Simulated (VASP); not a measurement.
Here is a VASP 6.6.1 calculation.

Contents of INCAR:

```
ALGO = Normal
EDIFF = 1E-6
EDIFFG = -0.01
ENCUT = 600
GGA = CA
IBRION = 2
ISIF = 3
ISMEAR = -1
LASPH = True
LCHARG = False
LREAL = False
LWAVE = False
NELM = 80
NSW = 60
PREC = Accurate
PSTRESS = 20
SIGMA = 0.05
```

KPOINTS

```
k-points
0
Gamma
  7 7 9
```

POSCAR

```
MgTi2
1.0
    4.7462400000      0.0000000000      0.0000000000
   -2.3731200000      4.1103700000      0.0000000000
    0.0000000000      0.0000000000      2.8144500000
Mg Ti
1 2
Direct
    0.0000000000      0.0000000000      0.0000000000
    0.3333300000      0.6666700000      0.5000000000
    0.6666700000      0.3333300000      0.5000000000
```

Potentials or basis: VASP PAW LDA potentials, release 64 (Mg, Ti_sv).

Launch:

```sh
$ cat potpaw_LDA.64/Mg/POTCAR potpaw_LDA.64/Ti_sv/POTCAR > POTCAR
$ mpirun -np 1 vasp_std > vasp.out
```

Task: Estimate the band gap on the k mesh.

Result: None (metal or under the smearing width).

Task: Estimate the relaxed cell.

Result: a = 4.577 Å, b = 4.577 Å, c = 2.725 Å, α = 90.00°, β = 90.00°, γ = 120.00°.

Task: Estimate the relaxed volume.

Result: 16.48 Å³/atom.

Task: Estimate the space group after relaxing (to 0.05 Å).

Result: P6/mmm (No. 191).

Final structure:
```xyz
3
Lattice="4.5775 0.0000 0.0000 -2.2888 3.9642 0.0000 0.0000 0.0000 2.7250" Properties=species:S:1:pos:R:3 pbc="T T T"
Mg    0.0000    0.0000    0.0000
Ti    0.0000    2.6428    1.3625
Ti    2.2888    1.3214    1.3625
```

Caveat: the cell is relaxed towards a set pressure, so the enthalpy falls and the energy may rise.

The LDA cell relaxation behind this (3 atoms in its input) needed 4 min on one MPI rank of Intel Xeon Platinum 8559C (Emerald Rapids). The host was shared with other jobs.
